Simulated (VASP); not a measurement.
# NaB3 with revPBE + D3: from relaxation to properties, part 3 of 6

Wanted: the relaxed cell of NaB3 and its properties. The cell is generated by rule, not measured, and may not be a known phase.

VASP 6.6.1; revPBE with D3; plane waves and PAW (Na_pv, B); invented cell.

So far. Step 3 (Relaxing cell and atoms (revPBE + D3)): It ends with a largest force of 0.008 eV/Å and a pressure of 0.04 GPa. Step 4 (Single point with fields (revPBE + D3)): In this run the pressure is 0.03 GPa, small enough to go on.

**5. Band structure (revPBE + D3)**

The mesh alone shows little of the dispersion and can miss band extrema, so KPOINTS_OPT adds a path through the symmetry points after the self-consistent cycle.

INCAR

```
SYSTEM = NaB3
PREC = Accurate
ENCUT = 420
EDIFF = 1E-06
NELM = 100
ISMEAR = 0
SIGMA = 0.05
LREAL = .FALSE.
ALGO = Normal
GGA = RE
IVDW = 11
NBANDS = 22
LORBIT = 11
LWAVE = .FALSE.
LCHARG = .FALSE.
KPAR = 2
```

POSCAR

```
NaB3
1.0
    3.4422792487      0.0000000000      0.0000000000
   -1.7211396193      2.9811012695      0.0000000000
    0.0000000000      0.0000000000      4.8980075923
Na B
1 3
Direct
    0.0000000000      0.0000000000      0.5000000000
    0.8329582268      0.1670417732      0.0000000000
    0.8329582268      0.6659164546      0.0000000000
    0.3340835454      0.1670417732      0.0000000000
```

KPOINTS

```
Automatic mesh
0
Gamma
8 8 5
0 0 0
```

KPOINTS_OPT

```
Line mode
16
Line-mode
Reciprocal
  0.00000000   0.00000000   0.00000000 GAMMA
  0.50000000   0.00000000   0.00000000 M

  0.50000000   0.00000000   0.00000000 M
  0.33333333   0.33333333   0.00000000 K

  0.33333333   0.33333333   0.00000000 K
  0.00000000   0.00000000   0.00000000 GAMMA

  0.00000000   0.00000000   0.00000000 GAMMA
  0.00000000   0.00000000   0.50000000 A

  0.00000000   0.00000000   0.50000000 A
  0.50000000   0.00000000   0.50000000 L

  0.50000000   0.00000000   0.50000000 L
  0.33333333   0.33333333   0.50000000 H

  0.33333333   0.33333333   0.50000000 H
  0.00000000   0.00000000   0.50000000 A

  0.50000000   0.00000000   0.50000000 L
  0.50000000   0.00000000   0.00000000 M

  0.33333333   0.33333333   0.00000000 K
  0.33333333   0.33333333   0.50000000 H
```

Potentials, in the order of the species: Na_pv and B (PBE family, release 64).

Run with:

```sh
$ mpirun -np 2 vasp_std
```

Log:

```text
[... set-up lines as in an earlier step ...]
 entering main loop
       N       E                     dE             d eps       ncg     rms          rms(c)
DAV:   1     0.808535366603E+02    0.80854E+02   -0.60762E+03  1334   0.609E+02
DAV:   2    -0.161498986122E+02   -0.97003E+02   -0.87601E+02  1434   0.207E+02
DAV:   3    -0.214773378171E+02   -0.53274E+01   -0.52396E+01  1690   0.440E+01
DAV:   4    -0.215324337750E+02   -0.55096E-01   -0.55060E-01  1582   0.448E+00
DAV:   5    -0.215329234171E+02   -0.48964E-03   -0.48962E-03  1668   0.438E-01    0.583E+00
DAV:   6    -0.193886686900E+02    0.21443E+01   -0.51636E-01  1656   0.482E+00    0.300E+00
DAV:   7    -0.187122164289E+02    0.67645E+00   -0.75433E-01  1824   0.471E+00    0.756E-01
DAV:   8    -0.187182333011E+02   -0.60169E-02   -0.75388E-02  1544   0.130E+00    0.307E-01
DAV:   9    -0.187199704129E+02   -0.17371E-02   -0.55249E-03  1584   0.406E-01    0.959E-02
DAV:  10    -0.187200885696E+02   -0.11816E-03   -0.30615E-04  1720   0.135E-01    0.461E-02
DAV:  11    -0.187202951500E+02   -0.20658E-03   -0.24128E-04  1434   0.741E-02    0.988E-03
DAV:  12    -0.187203108111E+02   -0.15661E-04   -0.21652E-05  1620   0.243E-02    0.295E-03
DAV:  13    -0.187203133650E+02   -0.25539E-05   -0.19602E-06  1530   0.665E-03    0.131E-03
DAV:  14    -0.187203137345E+02   -0.36953E-06   -0.71142E-07  1468   0.400E-03
   1 F= -.19392702E+02 E0= -.19392323E+02  d E =-.758173E-03
 Start KPOINTS_OPT (optional k-point list driver)
k-point batch [1-30\144]
       N       E                     dE             ncg
DAV:   1    -0.157751683800E+04   -0.13421E+05     1340
DAV:   2    -0.436040561442E+04   -0.27829E+04     1466
DAV:   3    -0.451290678655E+04   -0.15250E+03     1622
DAV:   4    -0.451424245024E+04   -0.13357E+01     1640
DAV:   5    -0.451425383876E+04   -0.11389E-01     1574
DAV:   6    -0.451425402119E+04   -0.18243E-03     1724
DAV:   7    -0.451425402486E+04   -0.36723E-05     1520
DAV:   8    -0.451425402503E+04   -0.17346E-06     1350
[...]
k-point batch [121-144\144]
       N       E                     dE             ncg
DAV:   1     0.178315295471E+04   -0.14656E+05     1084
DAV:   2    -0.417737124017E+03   -0.22009E+04     1140
DAV:   3    -0.539549354329E+03   -0.12181E+03     1346
DAV:   4    -0.540675983714E+03   -0.11266E+01     1266
DAV:   5    -0.540685045538E+03   -0.90618E-02     1304
DAV:   6    -0.540685188292E+03   -0.14275E-03     1310
DAV:   7    -0.540685191088E+03   -0.27956E-05     1274
DAV:   8    -0.540685191197E+03   -0.10862E-06      988
```

Elapsed: 32 s, on 2 MPI ranks of Intel Xeon 6975P-C (Granite Rapids), shared host; peak memory 0.34 GiB.

From OUTCAR (step 5):

```text
   k-points           NKPTS =     30   k-points in BZ     NKDIM =     30   number of bands    NBANDS=     22

   NELECT =      16.0000    total number of electrons

 E-fermi :   3.0709

 k-point     1 :       0.0000    0.0000    0.0000
  band No.  band energies     occupation
    ...
      4      -9.3038      2.00000
      5      -2.9805      2.00000
      6      -1.5020      2.00000
      7       2.5003      2.00000
      8       2.5003      2.00000
      9       3.2248      0.00001
     10       7.4609      0.00000
     11       7.4609      0.00000
     12      10.3599      0.00000
     13      10.3599      0.00000
    ...

 Edisp (eV)   -0.67239

  Total       0.01266     0.01266     0.00430     0.00000    -0.00000     0.00000
  in kB       0.40360     0.40360     0.13722     0.00000    -0.00000     0.00000
  external pressure =        0.31 kB  Pullay stress =        0.00 kB

 POSITION                                       TOTAL-FORCE (eV/Angst)
 -----------------------------------------------------------------------------------
      0.00000      0.00000      2.44900         0.000000     -0.000000     -0.000000
      2.57977      0.49797      0.00000         0.006958     -0.004017     -0.000000
      1.72114      1.98516      0.00000         0.000000      0.008034      0.000000
      0.86251      0.49797      0.00000        -0.006958     -0.004017     -0.000000
 -----------------------------------------------------------------------------------
    total drift:                                0.000000     -0.000000     -0.000000

  FREE ENERGIE OF THE ION-ELECTRON SYSTEM (eV)
  ---------------------------------------------------
  free  energy   TOTEN  =       -19.3927016182 eV

  energy  without entropy=      -19.3919434447  energy(sigma->0) =      -19.39232253

[... 8 parts as in an earlier step ...]

[... 8 further parts left out ...]
```

Numbers from this step:

| Property | Result |
| --- | --- |
| SCF cycles | 14 |
| bands | 22 |
| pressure | 0.03148 GPa |

Electronic bands along the path, in eV, zero at the Fermi level; # counts the bands kept:

```tsv
point	#1	#2	#3	#4	#5	#6	#7	#8
Γ	-6.05	-4.57	-0.57	-0.57	0.15	4.39	4.39	7.29
0.53 of the way	-7.15	-3.55	-2.72	-1.05	1.33	3.42	6.02	6.47
M	-8.98	-3.64	-1.74	-1.35	0.24	3.54	4.62	5.96
0.53 of the way	-8.93	-5.07	-1.37	0.21	0.59	3.76	4.41	4.71
K	-9.20	-5.85	-0.49	-0.42	2.72	2.90	3.51	4.84
0.47 of the way	-7.39	-3.74	-3.22	-0.16	1.67	2.96	5.16	5.48
Γ	-6.05	-4.57	-0.57	-0.57	0.15	4.39	4.39	7.29
0.47 of the way	-6.04	-5.07	-0.56	-0.56	1.27	4.41	4.41	7.22
A	-6.03	-5.56	-0.56	-0.56	3.12	4.43	4.43	6.64
0.47 of the way	-6.87	-4.71	-2.39	-0.95	3.15	4.32	5.73	6.32
L	-8.92	-3.59	-2.42	-1.33	-0.66	5.62	5.94	7.00
0.47 of the way	-8.88	-4.81	-2.13	-0.58	0.30	3.42	5.63	7.12
H	-9.16	-5.79	-1.15	-1.02	2.00	2.91	3.02	7.58
0.47 of the way	-7.35	-4.09	-3.69	-0.13	2.39	3.82	5.12	5.69
A	-6.03	-5.56	-0.56	-0.56	3.12	4.43	4.43	6.64
jump to L	-8.92	-3.59	-2.42	-1.33	-0.66	5.62	5.94	7.00
0.53 of the way	-8.95	-3.62	-2.07	-1.34	-0.22	4.63	5.33	5.80
M	-8.98	-3.64	-1.74	-1.35	0.24	3.54	4.62	5.96
jump to K	-9.20	-5.85	-0.49	-0.42	2.72	2.90	3.51	4.84
0.47 of the way	-9.18	-5.82	-0.82	-0.71	2.60	2.84	2.96	5.74
H	-9.16	-5.79	-1.15	-1.02	2.00	2.91	3.02	7.58
```

Of the projections kept (Na, B), the largest for each band there; the rest of the weight can lie on other orbitals:

```tsv
point	#1	#2	#3	#4	#5	#6	#7	#8
Γ	B 1.00	B 0.93	B 1.00	B 1.00	Na 0.72	B 0.98	B 0.98	B 1.00
M	B 0.99	B 1.00	B 0.94	B 0.99	B 0.95	Na 0.64	Na 0.71	B 1.00
K	B 1.00	B 0.99	B 1.00	B 0.90	B 0.96	B 0.98	B 1.00	B 0.64
Γ	B 1.00	B 0.93	B 1.00	B 1.00	Na 0.72	B 0.98	B 0.98	B 1.00
A	B 1.00	B 0.82	B 1.00	B 1.00	B 0.62	B 1.00	B 1.00	B 0.52
L	B 1.00	B 1.00	B 0.87	B 1.00	B 0.81	B 0.90	B 0.75	B 0.59
```

The electronic bands as a text plot (rows in eV, shown from -8.0 to 6.8 only):

```
    6.5 | * **    *    *  * *     ******   *        *****     **
    5.9 |   * ****    *             ******* *    *** *  **** **
    5.3 |  *   *   ***  *****       **  * *       ** *   ** **
    4.7 |**     ********   *********** *   *    **  ****  ***
    4.1 |   *      *  **  *           *      *     *       *
    3.4 |       *** ***            ****     * ** ** ***     *
    2.8 |    * *       * *        *           * *  *   *    *****
    2.2 |     *     **  *        *     *     ***               **
    1.6 |    **       *  *      *            *  * *
    1.0 |   *  *   *   *  *    *        *        *
    0.3 |***    ****  * *  ****             *   ***        *
   -0.3 |*        * **   **   *****      *  *      *   * ** **
   -0.9 |*****   * ***     ***     *****  ** ***    *** *    ****
   -1.5 |  *  *****   *    **       *   ***  ***     *  ****
   -2.1 |   *  *       *             **   ***   *   *   ***
   -2.7 |    **         * *            * *
   -3.4 |    ****        *              ***      * *    ****
   -4.0 |  **    *      ****           *   *      *
   -4.6 |**       *         ****      *     *    * *
   -5.2 |          *   *        ** ***       *  *   ***
   -5.8 |*          ***      *******          **      **    *****
   -6.5 | **               **       **              **
   -7.1 |   *             *           *            *
   -7.7 |    *          **             **        **
         Γ      M    K       Γ    A       L   H       A|L  M|K  H
```

There is no gap at this level.

Of the bands kept, 2 cross the Fermi level on this path.

**6. Density of states (revPBE + D3)**

A density of states needs more k-points than a total energy; ISMEAR = -5 takes tetrahedra, and LORBIT projects the states on the PAW spheres. The mesh is finer than in the run before.

INCAR, as its differences from that of step 5:

```diff
@@ -5,3 +5,3 @@
 NELM = 100
-ISMEAR = 0
+ISMEAR = -5
 SIGMA = 0.05
@@ -16 +16,2 @@
 KPAR = 2
+NEDOS = 2001
```

POSCAR is that of step 5.

KPOINTS

```
Automatic mesh
0
Gamma
11 11 7
0 0 0
```

Run with:

```sh
$ mpirun -np 2 vasp_std
```

Log:

```text
[... set-up lines as in an earlier step ...]
 entering main loop
       N       E                     dE             d eps       ncg     rms          rms(c)
DAV:   1     0.796375667741E+02    0.79638E+02   -0.62040E+03  2862   0.622E+02
DAV:   2    -0.164538574966E+02   -0.96091E+02   -0.86925E+02  3078   0.209E+02
DAV:   3    -0.214844840054E+02   -0.50306E+01   -0.49703E+01  3524   0.432E+01
DAV:   4    -0.215326125191E+02   -0.48129E-01   -0.48201E-01  3406   0.429E+00
DAV:   5    -0.215330699697E+02   -0.45745E-03   -0.45837E-03  3526   0.429E-01    0.598E+00
DAV:   6    -0.193369226372E+02    0.21961E+01   -0.52807E-01  3556   0.491E+00    0.313E+00
DAV:   7    -0.187117989330E+02    0.62512E+00   -0.80176E-01  3836   0.503E+00    0.940E-01
DAV:   8    -0.187207814728E+02   -0.89825E-02   -0.12800E-01  3358   0.229E+00    0.604E-01
DAV:   9    -0.187027452564E+02    0.18036E-01   -0.12558E-02  3518   0.869E-01    0.163E-01
DAV:  10    -0.187024513699E+02    0.29389E-03   -0.35441E-03  3746   0.327E-01    0.501E-02
DAV:  11    -0.187028189275E+02   -0.36756E-03   -0.54852E-04  3134   0.116E-01    0.303E-02
DAV:  12    -0.187030462441E+02   -0.22732E-03   -0.87218E-05  3514   0.521E-02    0.567E-03
DAV:  13    -0.187031004880E+02   -0.54244E-04   -0.19488E-05  3314   0.186E-02    0.289E-03
DAV:  14    -0.187030927908E+02    0.76972E-05   -0.14181E-06  3304   0.554E-03    0.611E-04
DAV:  15    -0.187030922356E+02    0.55514E-06   -0.58690E-08  2658   0.117E-03
   1 F= -.19375480E+02 E0= -.19375480E+02  d E =0.000000E+00
 -----------------------------------------------------------------------------
|                                                                             |
|           W    W    AA    RRRRR   N    N  II  N    N   GGGG   !!!           |
|           W    W   A  A   R    R  NN   N  II  NN   N  G    G  !!!           |
|           W    W  A    A  R    R  N N  N  II  N N  N  G       !!!           |
|           W WW W  AAAAAA  RRRRR   N  N N  II  N  N N  G  GGG   !            |
|           WW  WW  A    A  R   R   N   NN  II  N   NN  G    G                |
|           W    W  A    A  R    R  N    N  II  N    N   GGGG   !!!           |
|                                                                             |
|     Tetrahedron method does not include variations of the Fermi             |
|     occupations, so forces and stress will be inaccurate. We suggest        |
|     using a different smearing scheme ISMEAR = 1 or 2 for metals in         |
|     relaxations.                                                            |
|                                                                             |
 -----------------------------------------------------------------------------
```

It took 21 s on 2 MPI ranks; peak memory 0.35 GiB; 39 s of CPU time.

From OUTCAR (step 6):

```text
   k-points           NKPTS =     64   k-points in BZ     NKDIM =     64   number of bands    NBANDS=     22

   NELECT =      16.0000    total number of electrons

 E-fermi :   3.2853

 k-point     1 :       0.0000    0.0000    0.0000
  band No.  band energies     occupation
    ...
      4      -9.3633      2.00000
      5      -3.0493      2.00000
      6      -1.5229      2.00000
      7       2.4176      2.00000
      8       2.4176      2.00000
      9       3.2630      0.01734
     10       7.4081      0.00000
     11       7.4081      0.00000
     12      10.3280      0.00000
     13      10.3280      0.00000
    ...

 Edisp (eV)   -0.67239

  Total      -0.32328    -0.32328     0.12518    -0.00000    -0.00000     0.00000
  in kB     -10.30484   -10.30484     3.99033    -0.00000    -0.00000     0.00000
  external pressure =       -5.54 kB  Pullay stress =        0.00 kB

 POSITION                                       TOTAL-FORCE (eV/Angst)
 -----------------------------------------------------------------------------------
      0.00000      0.00000      2.44900        -0.000000     -0.000000     -0.000000
      2.57977      0.49797      0.00000         0.033940     -0.019595      0.000000
      1.72114      1.98516      0.00000         0.000000      0.039191     -0.000000
      0.86251      0.49797      0.00000        -0.033940     -0.019595      0.000000
 -----------------------------------------------------------------------------------
    total drift:                                0.000000     -0.000000     -0.000000

  FREE ENERGIE OF THE ION-ELECTRON SYSTEM (eV)
  ---------------------------------------------------
  free  energy   TOTEN  =       -19.3754801193 eV

  energy  without entropy=      -19.3754801193  energy(sigma->0) =      -19.37548012

[... 6 parts as in an earlier step ...]

[... 10 further parts left out ...]
```

With tetrahedra the forces and stress of a metal are not exact derivatives of the energy.

Numbers from this step:

```yaml
scf_cycles: 15
irreducible_k_points: 64
free_energy_toten: -19.38 eV
fermi_energy: 3.285 eV
pressure: -0.5540 GPa
dos_at_the_fermi_level: 1.209 states/eV/cell
```

The density of states has structure finer than the step of the table below, so its rows give means over 0.5 eV, whole bins alone (the curve runs from -12.0 to 8.00 eV). Peaks (eV: height): total -9.09: 2.12, -0.95: 3.04, 3.00: 1.82, 4.53: 2.10, 4.97: 3.77, 5.59: 3.22, 6.50: 3.02; B p -9.09: 0.652, -6.44: 0.559, -4.08: 0.685, -0.95: 1.63, 4.97: 1.09, 5.61: 1.05, 6.50: 1.13; B s -10.44: 0.696, -10.27: 0.682, -9.09: 0.833, -0.95: 0.355, 4.53: 0.468, 4.97: 0.791, 5.54: 0.379.

States under -12.0 eV and over 8.0 eV are left out. Table of density of states by energy, zero at the Fermi level; means over each step; values in states/eV/cell:

```tsv
energy (eV)	total	B p	B s
-11.5	0.682	0.0494	0.389
-11.0	0.747	0.0799	0.411
-10.5	1.04	0.148	0.558
-10.0	0.469	0.0858	0.239
-9.5	0.0831	0.0220	0.0371
-9.0	1.20	0.380	0.467
-8.5	0.740	0.281	0.257
-8.0	0.607	0.277	0.178
-7.5	0.533	0.292	0.119
-7.0	0.491	0.321	0.0698
-6.5	0.386	0.296	0.0202
-6.0	0.214	0.0779	0.0368
-5.5	0.563	0.206	0.0662
-5.0	0.831	0.318	0.0657
-4.5	1.13	0.457	0.0666
-4.0	1.32	0.598	0.0628
-3.5	0.825	0.356	0.0314
-3.0	1.07	0.450	0.0296
-2.5	0.968	0.397	0.0199
-2.0	0.689	0.301	0.0126
-1.5	0.783	0.341	0.114
-1.0	1.84	0.932	0.237
-0.5	1.11	0.478	0.0762
0.0	1.10	0.459	0.0424
0.5	0.716	0.250	0.0273
1.0	0.919	0.318	0.0312
1.5	0.916	0.254	0.0271
2.0	0.524	0.115	0.0100
2.5	0.800	0.162	0.0115
3.0	1.21	0.241	0.0157
3.5	1.12	0.294	0.0158
4.0	1.05	0.309	0.0521
4.5	1.59	0.403	0.299
5.0	2.19	0.673	0.325
5.5	2.55	0.840	0.268
6.0	1.53	0.517	0.104
6.5	1.83	0.667	0.136
7.0	1.37	0.478	0.0947
7.5	0.929	0.266	0.0520
```

The finer mesh and the other smearing move the Fermi level by +0.21 eV from the 8×8×5 run, one measure of the sampling error in the zero of the bands above. Of the states within 0.3 eV of the Fermi level, the largest shares in the PAW spheres are B p 41 %. The rest lies in smaller channels or between the spheres.

**7. Volume scan with revPBE + D3**

An equation of state needs energies on both sides of the minimum, all on one mesh and cutoff.

INCAR

```
SYSTEM = NaB3
PREC = Accurate
ENCUT = 420
EDIFF = 1E-06
NELM = 100
ISMEAR = 0
SIGMA = 0.05
LREAL = .FALSE.
ALGO = Normal
GGA = RE
IVDW = 11
NBANDS = 14
LORBIT = 11
LWAVE = .FALSE.
LCHARG = .FALSE.
KPAR = 2
ISIF = 2
```

POSCAR

```
NaB3
1.0
    3.3720089343      0.0000000000      0.0000000000
   -1.6860044622      2.9202453923      0.0000000000
    0.0000000000      0.0000000000      4.7980201978
Na B
1 3
Direct
    0.0000000000      0.0000000000      0.5000000000
    0.8329582268      0.1670417732      0.0000000000
    0.8329582268      0.6659164546      0.0000000000
    0.3340835454      0.1670417732      0.0000000000
```

KPOINTS

```
Automatic mesh
0
Gamma
8 8 5
0 0 0
```

Run with:

```sh
$ mpirun -np 2 vasp_std
```

Log:

```text
[... set-up lines as in an earlier step ...]
 entering main loop
       N       E                     dE             d eps       ncg     rms          rms(c)
DAV:   1     0.638227348830E+02    0.63823E+02   -0.70949E+03   846   0.101E+03
DAV:   2    -0.176388219137E+02   -0.81462E+02   -0.74301E+02   936   0.252E+02
DAV:   3    -0.217251555658E+02   -0.40863E+01   -0.39689E+01  1116   0.556E+01
DAV:   4    -0.217837134910E+02   -0.58558E-01   -0.58517E-01   918   0.675E+00
DAV:   5    -0.217846865163E+02   -0.97303E-03   -0.97295E-03  1116   0.858E-01    0.626E+00
DAV:   6    -0.193752009487E+02    0.24095E+01   -0.15223E+00  1044   0.860E+00    0.322E+00
DAV:   7    -0.186189893332E+02    0.75621E+00   -0.17147E+00  1082   0.791E+00    0.806E-01
DAV:   8    -0.186262343108E+02   -0.72450E-02   -0.10549E-01   912   0.212E+00    0.321E-01
DAV:   9    -0.186278507302E+02   -0.16164E-02   -0.66156E-03   954   0.654E-01    0.871E-02
DAV:  10    -0.186281042140E+02   -0.25348E-03   -0.61108E-04  1008   0.268E-01    0.486E-02
DAV:  11    -0.186282602434E+02   -0.15603E-03   -0.20073E-04   918   0.105E-01    0.828E-03
DAV:  12    -0.186282757257E+02   -0.15482E-04   -0.57851E-05   942   0.507E-02    0.484E-03
DAV:  13    -0.186282759599E+02   -0.23414E-06   -0.31347E-06  1062   0.158E-02
   1 F= -.19329148E+02 E0= -.19328474E+02  d E =-.134792E-02
```

Run time: 7.2 s. Hardware: 2 MPI ranks; peak memory 0.29 GiB; 9.9 s of CPU time.

Parts of OUTCAR (step 7):

```text
   ENCUT  =  420.0 eV  30.87 Ry    5.56 a.u.   5.63  5.63  8.02*2*pi/ulx,y,z

   NELECT =      16.0000    total number of electrons

 E-fermi :   3.4244

 k-point     1 :       0.0000    0.0000    0.0000
  band No.  band energies     occupation
    ...
      4      -9.2478      2.00000
      5      -2.8328      2.00000
      6      -1.3768      2.00000
      7       2.8662      2.00000
      8       2.8662      2.00000
      9       3.6044      0.00000
     10       8.3723      0.00000
     11       8.3723      0.00000
     12      11.0860      0.00000
     13      11.0860      0.00000
    ...

 Edisp (eV)   -0.70087

  Total       2.55531     2.55531     0.78576     0.00000     0.00000     0.00000
  in kB      86.65320    86.65320    26.64573     0.00000     0.00000     0.00000
  external pressure =       66.65 kB  Pullay stress =        0.00 kB

 POSITION                                       TOTAL-FORCE (eV/Angst)
 -----------------------------------------------------------------------------------
      0.00000      0.00000      2.39901         0.000000      0.000000     -0.000000
      2.52711      0.48780      0.00000        -0.012203      0.007045      0.000000
      1.68600      1.94464      0.00000        -0.000000     -0.014091     -0.000000
      0.84490      0.48780      0.00000         0.012203      0.007045      0.000000
 -----------------------------------------------------------------------------------
    total drift:                                0.000000     -0.000000     -0.000000

  FREE ENERGIE OF THE ION-ELECTRON SYSTEM (eV)
  ---------------------------------------------------
  free  energy   TOTEN  =       -19.3291478577 eV

  energy  without entropy=      -19.3277999405  energy(sigma->0) =      -19.32847390

[... 3 parts as in an earlier step ...]

[... 13 further parts left out ...]
```

The scan keeps the cell's shape and the fractional positions fixed.

Numbers from this step:

- SCF cycles: 13
- bands: 14
- irreducible k-points: 30
- free energy (TOTEN): -19.33 eV
- energy at zero smearing: -19.33 eV
- Fermi energy: 3.424 eV
- pressure: 6.665 GPa

The pressure here is 6.67 GPa.

[end of part 3 of 6]

[Lines on the potential files, build, host, timing and source positions are cut from VASP's logs without a mark.]

[Logs are printed without paths, hosts, clocks, repeated set-up lines and the standing remarks that a program may print on its own settings, such as how far it seeks lower states.]

[Hosts, paths, dates, database ids (printed as entryN), source tags and the programs' standing remarks are cut or masked in the printed files.]

[A measured line is paired with the nearest computed mode of its activity, which favours agreement.]

[In band tables of VASP the shares of atoms and orbitals are scaled to a sum of 1 inside the atoms' spheres.]
